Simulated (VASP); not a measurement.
# CsInH4 (P2_1) in VASP: notebook

Runs on CsInH4. Level: PBEsol. Tasks: single point.

Program: VASP 6.6.1. These are calculated values, not measurements. Logs are shortened: lines on timing, memory, paths and dates and some standing lists are left out, and cuts for length are marked.

## (1) The cell of the first run

The structure is monoclinic, space group P2_1 (No. 4). The conventional cell has a = 5.195 Å, b = 9.309 Å, c = 5.195 Å, α = 90.00°, β = 90.01°, γ = 90.00°. Within 3.9 Å of Cs (site symmetry 1) lie 8 H at 2.99 to 3.27 Å. In (site symmetry 1) has 4 H at 1.77 to 1.80 Å within 2.4 Å. Within 2.4 Å of H (site symmetry 1) lie 1 In at 1.77 Å and 1 H at 2.31 Å. H (site symmetry 1) has 1 In at 1.77 Å and 1 H at 2.31 Å within 2.4 Å. H (site symmetry 1) has 1 In at 1.80 Å and 1 H at 2.36 Å within 2.4 Å. Within 2.4 Å of H (site symmetry 1) lie 1 In at 1.79 Å and 1 H at 2.36 Å.

## (2) Single point, PBEsol (atoms displaced along a vibrational mode)

The input, INCAR:

```
SYSTEM = CsInH4
PREC = Accurate
ENCUT = 520
EDIFF = 1E-7
ISMEAR = 0
SIGMA = 0.02
LREAL = .FALSE.
LASPH = .TRUE.
NELM = 80
ALGO = Normal
ISIF = 2
LWAVE = .FALSE.
LCHARG = .FALSE.
GGA = PS
NBANDS = 38
```

The input, KPOINTS:

```
Automatic mesh
0
G
  4 4 2
  0 0 0
```

The input, POSCAR:

```
CsInH4
1.0
    3.6728192677     -3.6736849160      0.0000000000
    3.6728192677      3.6736849160      0.0000000000
    0.0000000000      0.0000000000      9.3088963442
Cs In H
2 2 8
Direct
   -0.0000881858      0.0017740568      0.5000000000
    0.0000881858     -0.0017740568      0.0000000000
    0.5000067495      0.5001912583      0.2500000000
    0.4999932505      0.4998087417      0.7500000000
    0.7763398711      0.5328643070      0.3605995589
    0.7797725065      0.4671682415      0.8578973877
    0.2202274935      0.5328317585      0.3578973877
    0.2236601289      0.4671356930      0.8605995589
    0.5015580391      0.1863169134      0.1687808413
    0.4984094124      0.2575707090      0.6127222122
    0.5015905876      0.7424292910      0.1127222122
    0.4984419609      0.8136830866      0.6687808413
```

Potentials or basis: VASP PAW PBE potentials, release 64 (Cs_sv, In_d, H).

Started as:

```sh
$ cat potpaw_PBE.64/Cs_sv/POTCAR potpaw_PBE.64/In_d/POTCAR potpaw_PBE.64/H/POTCAR > POTCAR
$ mpirun -np 1 vasp_std > vasp.out
```

OUTCAR:

```text
SYSTEM = CsInH4
   PREC = Accurate
   ENCUT = 520
   EDIFF = 1E-7
   ISMEAR = 0
   LREAL = .FALSE.
   LASPH = .TRUE.
   NELM = 80
   ISIF = 2
   GGA = PS

 ion  position               nearest neighbor table
   1  1.000  0.002  0.500-
   2  0.000  0.998  0.000-
   3  0.500  0.500  0.250-   5 1.77   7 1.77  11 1.79   9 1.80
   4  0.500  0.500  0.750-   8 1.77   6 1.77  10 1.79  12 1.80
   5  0.776  0.533  0.361-   3 1.77
   6  0.780  0.467  0.858-   4 1.77
   7  0.220  0.533  0.358-   3 1.77
   8  0.224  0.467  0.861-   4 1.77
   9  0.502  0.186  0.169-   3 1.80
  10  0.498  0.258  0.613-   4 1.79
  11  0.502  0.742  0.113-   3 1.79
  12  0.498  0.814  0.669-   4 1.80

  LATTYP: Found a base centered orthorhombic cell.
 ALAT       =     7.3456385354
 B/A-ratio  =     1.0002356904
 C/A-ratio  =     1.2672685022

  Lattice vectors:

 A1 = (   3.6728192677,  -3.6736849160,   0.0000000000)
 A2 = (   3.6728192677,   3.6736849160,   0.0000000000)
 A3 = (   0.0000000000,   0.0000000000,   9.3088963442)

Analysis of symmetry for initial positions (statically):
=====================================================================
 Subroutine PRICEL returns:
 Original cell was already a primitive cell.

 Routine SETGRP: Setting up the symmetry group for a
 base centered orthorhombic supercell.

 Subroutine GETGRP returns: Found  2 space group operations
 (whereof  1 operations were pure point group operations)
 out of a pool of  8 trial point group operations.

The static configuration has the point symmetry C_1 .
 The point group associated with its full space group is C_2 .

Analysis of symmetry for dynamics (positions and initial velocities):
=====================================================================
 Subroutine PRICEL returns:
 Original cell was already a primitive cell.

 Routine SETGRP: Setting up the symmetry group for a
 base centered orthorhombic supercell.

 Subroutine GETGRP returns: Found  2 space group operations
 (whereof  1 operations were pure point group operations)
 out of a pool of  8 trial point group operations.

The dynamic configuration has the point symmetry C_1 .
 The point group associated with its full space group is C_2 .

 Subroutine INISYM returns: Found  2 space group operations
 (whereof  1 operations are pure point group operations),
 and found     1 'primitive' translations

----------------------------------------------------------------------------------------

                                     Primitive cell

  volume of cell :     251.2058

  direct lattice vectors                    reciprocal lattice vectors
     3.672819268 -3.673684916  0.000000000     0.136135204 -0.136103126  0.000000000
     3.672819268  3.673684916  0.000000000     0.136135204  0.136103126  0.000000000
     0.000000000  0.000000000  9.308896344     0.000000000  0.000000000  0.107424120

  length of vectors
     5.194762962  5.194762962  9.308896344     0.192501570  0.192501570  0.107424120

  position of ions in fractional coordinates (direct lattice)
     0.999911814  0.001774057  0.500000000
     0.000088186  0.998225943  0.000000000
     0.500006750  0.500191258  0.250000000
     0.499993250  0.499808742  0.750000000
     0.776339871  0.532864307  0.360599559
     0.779772507  0.467168241  0.857897388
     0.220227493  0.532831759  0.357897388
     0.223660129  0.467135693  0.860599559
     0.501558039  0.186316913  0.168780841
     0.498409412  0.257570709  0.612722212
     0.501590588  0.742429291  0.112722212
     0.498441961  0.813683087  0.668780841

  ion indices of the primitive-cell ions
   primitive index   ion index
                 1           1
                 2           2
                 3           3
                 4           4
                 5           5
                 6           6
                 7           7
                 8           8
                 9           9
                10          10
                11          11
                12          12

----------------------------------------------------------------------------------------

 KPOINTS: Automatic mesh

Automatic generation of k-mesh.
 Grid dimensions read from file:
 generate k-points for:    4    4    2

 Generating k-lattice:

  Cartesian coordinates                     Fractional coordinates (reciprocal lattice)
     0.034033801 -0.034025781  0.000000000     0.250000000  0.000000000  0.000000000
     0.034033801  0.034025781  0.000000000     0.000000000  0.250000000  0.000000000
     0.000000000  0.000000000  0.053712060     0.000000000  0.000000000  0.500000000

  Length of vectors
     0.048125393  0.048125393  0.053712060

  Shift w.r.t. Gamma in fractional coordinates (k-lattice)
     0.000000000  0.000000000  0.000000000

 Subroutine IBZKPT returns following result:
 ===========================================

 Found     20 irreducible k-points:

 Following reciprocal coordinates:
            Coordinates               Weight
  0.000000  0.000000  0.000000      1.000000
  0.250000  0.000000  0.000000      2.000000
  0.000000  0.250000  0.000000      2.000000
  0.500000  0.000000  0.000000      1.000000
  0.000000  0.500000  0.000000      1.000000
  0.250000  0.250000  0.000000      2.000000
[... 12 lines left out ...]
 -0.250000  0.250000  0.500000      2.000000
  0.500000  0.500000  0.500000      1.000000
   k-points           NKPTS =     20   k-points in BZ     NKDIM =     20   number of bands    NBANDS=     38
   number of dos      NEDOS =    301   number of ions     NIONS =     12
   total plane-waves  NPLWV = 112000
   dimension x,y,z NGX =    40 NGY =   40 NGZ =   70
   dimension x,y,z NGXF=    80 NGYF=   80 NGZF=  140
   ions per type =               2   2   8
   NGX,Y,Z   is equivalent  to a cutoff of  12.80, 12.80, 12.50 a.u.
   NGXF,Y,Z  is equivalent  to a cutoff of  25.60, 25.60, 25.00 a.u.
 SYSTEM =  CsInH4
   PREC   = accura    normal or accurate (medium, high low for compatibility)
   ISTART =      0    job   : 0-new  1-cont  2-samecut
   ICHARG =      2    charge: 1-file 2-atom 10-const
   ISPIN  =      1    spin polarized calculation?
   LNONCOLLINEAR =      F non collinear calculations
   LSORBIT =      F    spin-orbit coupling
   LASPH  =      T    aspherical Exc in radial PAW
   ENCUT  =  520.0 eV  38.22 Ry    6.18 a.u.   9.66  9.66 17.31*2*pi/ulx,y,z
   NELM   =     80;   NELMIN=  2; NELMDL= -5     # of ELM steps
   EDIFF  = 0.1E-06   stopping-criterion for ELM
   LREAL  =      F    real-space projection
   EDIFFG = 0.1E-05   stopping-criterion for IOM
   NSW    =      0    number of steps for IOM
   IBRION =     -1    ionic relax: 0-MD 1-quasi-New 2-CG
   NFREE  =      0    steps in history (QN), initial steepest desc. (CG)
   ISIF   =      2    stress and relaxation
   ISYM   =      2    0-nonsym 1-usesym 2-fastsym
   POTIM  = 0.5000    time-step for ionic-motion
   TEBEG  =    0.0;   TEEND  =   0.0 temperature during run
   PSTRESS=    0.0 pullay stress
   NELECT =      52.0000    total number of electrons
   NUPDOWN=      -1.0000    fix difference up-down
   EMIN   =  10.00;   EMAX   =-10.00  energy-range for DOS
   EFERMI =   0.00;   METHOD = LEGACY
   ISMEAR =     0;   SIGMA  =   0.02  broadening in eV -4-tet -1-fermi 0-gaus
   EFERMI_NEDOS =   21; number of points for ismear=-14 and -15
   IALGO  =     38    algorithm
   IMIX   =      4    mixing-type and parameters
     AMIX     =   0.40;   BMIX     =  1.00
     AMIX_MAG =   1.60;   BMIX_MAG =  1.00
  volume/ion in A,a.u.               =      20.93       141.27
  Fermi-wavevector in a.u.,A,eV,Ry     =   0.968425  1.830058 12.760187  0.937847
  Thomas-Fermi vector in A             =   2.098393
   LORBIT       =      0    0 simple, 1 ext, 2 COOP (PROOUT), +10 PAW based schemes
   GGA     = PS    functional components
   LHFCALC =     F    Hartree Fock is set to
   AEXX    =    0.0000 exact exchange contribution
   IVDW    =     0    specifies the selected vdW correction
   LEPSILON=     F    determine dielectric tensor
   LRPA    =     F    only Hartree local field effects (RPA)
 non-spin polarized calculation
 Gauss-broadening in eV      SIGMA  =   0.02
  energy-cutoff  :      520.00
  volume of cell :      251.21
 maximum number of plane-waves:      6810
 NGX is ok and might be reduce to    40
   NGX = 19   NGY = 19   NGZ = 35

 number of electron      52.0000006 magnetization

 Free energy of the ion-electron system (eV)
  ---------------------------------------------------
  ext. energy  EPLUGINS =         0.00000000
  ---------------------------------------------------
  free energy    TOTEN  =       -34.49606932 eV

  energy without entropy =      -34.49606932  energy(sigma->0) =      -34.49606932

 E-fermi :  -0.2210     XC(G=0):  -7.4944

 val. band max:       -0.3819739608   @ k =   0.5000   0.5000   0.0000
 cond. band min:       2.8693157605   @ k =   0.0000   0.0000   0.5000
 fundamental gap:      3.2512897213
 Fermi energy:        -0.2209772239

 k-point     1 :       0.0000    0.0000    0.0000
  band No.  band energies     occupation
      1     -21.0776      2.00000
      2     -21.0599      2.00000
      3     -12.8576      2.00000
      4     -12.8567      2.00000
      5     -12.8547      2.00000
      6     -12.8472      2.00000
[... 30 lines left out ...]
     37       6.3147      0.00000
     38       6.7507      0.00000

 k-point     2 :       0.2500    0.0000    0.0000
  band No.  band energies     occupation
      1     -21.0749      2.00000
      2     -21.0575      2.00000
      3     -12.8581      2.00000
      4     -12.8552      2.00000
      5     -12.8523      2.00000
      6     -12.8489      2.00000
[... 30 lines left out ...]
     37       6.3623      0.00000
     38       6.5365      0.00000
[... 695 lines left out ...]
     37       6.5044      0.00000
     38       6.5044      0.00000

 k-point    20 :       0.5000    0.5000    0.5000
  band No.  band energies     occupation
      1     -21.0589      2.00000
      2     -21.0589      2.00000
      3     -12.8576      2.00000
      4     -12.8576      2.00000
      5     -12.8418      2.00000
      6     -12.8418      2.00000
[... 30 lines left out ...]
     37       7.7144      0.00000
     38       7.7249      0.00000

------------------------ aborting loop because EDIFF is reached ----------------------------------------

  FORCE on cell =-STRESS in cart. coord.  units (eV):
  Direction    XX          YY          ZZ          XY          YZ          ZX
  --------------------------------------------------------------------------------------
  -------------------------------------------------------------------------------------
  Total       -0.8427910     -0.8916133     -0.9700941     -0.4515082      0.0000000      0.0000000
  in kB       -5.3752769     -5.6866625     -6.1872092     -2.8796954      0.0000000      0.0000000
  external PRESSURE =      -5.7497162 kB  Pullay stress =       0.0000000 kB

 VOLUME and BASIS-vectors are now :
 -----------------------------------------------------------------------------
  energy-cutoff  :      520.00
  volume of cell :      251.21
      direct lattice vectors                 reciprocal lattice vectors
     3.672819268 -3.673684916  0.000000000     0.136135204 -0.136103126  0.000000000
     3.672819268  3.673684916  0.000000000     0.136135204  0.136103126  0.000000000
     0.000000000  0.000000000  9.308896344     0.000000000  0.000000000  0.107424120

 POSITION                                       TOTAL-FORCE (eV/Angst)
 -----------------------------------------------------------------------------------
      3.67901     -3.66684      4.65445         0.066269      0.072319      0.014301
      3.66663      3.66684      0.00000        -0.066269     -0.072319      0.014301
      3.67355      0.00068      2.32722        -0.003696     -0.005889     -0.118853
      3.67209     -0.00068      6.98167         0.003696      0.005889     -0.118853
      4.80847     -0.89445      3.35678        -0.051963      0.044742     -0.091124
      4.57979     -1.14841      7.98608        -0.042495      0.053918     -0.091100
      2.76585      1.14841      3.33163         0.042495     -0.053918     -0.091100
      2.53717      0.89445      8.01123         0.051963     -0.044742     -0.091124
      2.52644     -1.15810      1.57116         0.151469      0.154417      0.122319
      2.77658     -0.88477      5.70377         0.138025      0.139453      0.164457
      4.56906      0.88477      1.04932        -0.138025     -0.139453      0.164457
      4.81920      1.15810      6.22561        -0.151469     -0.154417      0.122319
 -----------------------------------------------------------------------------------
    total drift:                               -0.000000     -0.000000     -0.000144

  FREE ENERGIE OF THE ION-ELECTRON SYSTEM (eV)
  ---------------------------------------------------
  free  energy   TOTEN  =       -34.4960693192 eV

  energy  without entropy=      -34.4960693192  energy(sigma->0) =      -34.49606932
```

Run time: 5.8 min. Hardware: 1 thread of Intel Xeon 8259CL, shared host; peak memory 0.43 GiB.

What came out:

| Item | Value |
| --- | --- |
| Free energy | -34.4961 eV |
| Pressure | -0.6 GPa |
| Largest force | 0.256 eV/Å |
| Band gap on the k mesh | 3.25 eV (least direct gap 3.59 eV) |

Forces in eV/Å, atoms in the order of the input:
```
Cs   0.066  0.072  0.014
Cs  -0.066 -0.072  0.014
In  -0.004 -0.006 -0.119
In   0.004  0.006 -0.119
H   -0.052  0.045 -0.091
H   -0.042  0.054 -0.091
H    0.042 -0.054 -0.091
H    0.052 -0.045 -0.091
H    0.151  0.154  0.122
H    0.138  0.139  0.164
H   -0.138 -0.139  0.164
H   -0.151 -0.154  0.122
```

Caveat: the cell differs from its parent crystal (atoms displaced along a vibrational mode); the PAW data sets were made with another functional, which shifts forces and pressure a little; spin-orbit coupling is left out, which moves the levels of the heavy elements. A k mesh can miss the band edges.

## (3) Single point, PBEsol (atoms displaced along a vibrational mode)

The input, INCAR:

```
PREC = Accurate
ENCUT = 520
EDIFF = 1E-7
ISMEAR = 0
SIGMA = 0.02
LREAL = F
LASPH = T
NELM = 100
ALGO = Normal
ISIF = 2
LWAVE = F
LCHARG = F
GGA = PS
NBANDS = 38
```

The input, KPOINTS:

```
regular mesh
0
Gamma
  4 4 2
```

The input, POSCAR:

```
CsInH4
1.0
    3.6728192677     -3.6736849160      0.0000000000
    3.6728192677      3.6736849160      0.0000000000
    0.0000000000      0.0000000000      9.3088963442
Cs In H
2 2 8
Direct
   -0.0001240113      0.0024947674      0.5000000000
    0.0001240113     -0.0024947674      0.0000000000
    0.5000094915      0.5002689570      0.2500000000
    0.4999905085      0.4997310430      0.7500000000
    0.7756426170      0.5462088203      0.3611484374
    0.7804697606      0.4538237282      0.8573485092
    0.2195302394      0.5461762718      0.3573485092
    0.2243573830      0.4537911797      0.8611484374
    0.5021976039      0.1718434861      0.1801677503
    0.4977698476      0.2720441362      0.6013353032
    0.5022301524      0.7279558638      0.1013353032
    0.4978023961      0.8281565139      0.6801677503
```

Potentials or basis: VASP PAW PBE potentials, release 64 (Cs_sv, In_d, H).

Started as:

```sh
$ cat potpaw_PBE.64/Cs_sv/POTCAR potpaw_PBE.64/In_d/POTCAR potpaw_PBE.64/H/POTCAR > POTCAR
$ mpirun -np 1 vasp_std > vasp.out
```

Run time: 5.8 min. Hardware: 1 thread of Intel Xeon 8259CL, shared host; peak memory 0.43 GiB.

Results (log left out):

```yaml
Free_energy: -34.4652 eV
Pressure: -1.0 GPa
Largest_force: 0.466 eV/Å
Band_gap_on_the_k_mesh: 3.27 eV (least direct gap 3.55 eV)
```

Forces in eV/Å, atoms in the order of the input:
```
Cs   0.095  0.103  0.029
Cs  -0.095 -0.103  0.029
In  -0.015 -0.020 -0.204
In   0.015  0.020 -0.204
H   -0.108  0.067 -0.170
H   -0.064  0.112 -0.168
H    0.064 -0.112 -0.168
H    0.108 -0.067 -0.170
H    0.287  0.294  0.180
H    0.230  0.231  0.333
H   -0.230 -0.231  0.333
H   -0.287 -0.294  0.180
```

Stress tensor (GPa, compression positive):
```
-0.94 -0.53  0.00
-0.53 -1.00  0.00
 0.00  0.00 -1.12
```

Levels at points of the mesh, in eV from the valence-band top:
```csv
k point,band 23,band 24,band 25,band 26,band 27,band 28,band 29,band 30
"(0.00, 0.00, 0.00)",-0.52,-0.47,-0.38,-0.32,3.46,3.82,4.03,4.15
"(0.50, 0.00, 0.00)",-1.52,-0.66,-0.63,-0.28,3.27,4.10,4.29,4.96
"(0.00, 0.50, 0.00)",-1.53,-0.69,-0.66,-0.33,3.33,4.22,4.49,5.09
"(0.50, 0.50, 0.00)",-1.80,-1.71,-1.48,0.00,3.65,4.39,4.41,5.18
"(0.00, 0.00, 0.50)",-0.46,-0.46,-0.42,-0.42,3.27,3.27,4.59,4.59
"(0.50, 0.00, 0.50)",-1.07,-1.07,-0.51,-0.51,3.93,3.93,4.59,4.59
"(0.00, 0.50, 0.50)",-1.13,-1.13,-0.50,-0.50,3.99,3.99,4.76,4.76
"(0.50, 0.50, 0.50)",-1.76,-1.76,-0.80,-0.80,4.48,4.48,4.71,4.71
```

Caveat: the cell differs from its parent crystal (atoms displaced along a vibrational mode); the PAW data sets were made with another functional, which shifts forces and pressure a little; spin-orbit coupling is left out, which moves the levels of the heavy elements. A k mesh can miss the band edges.
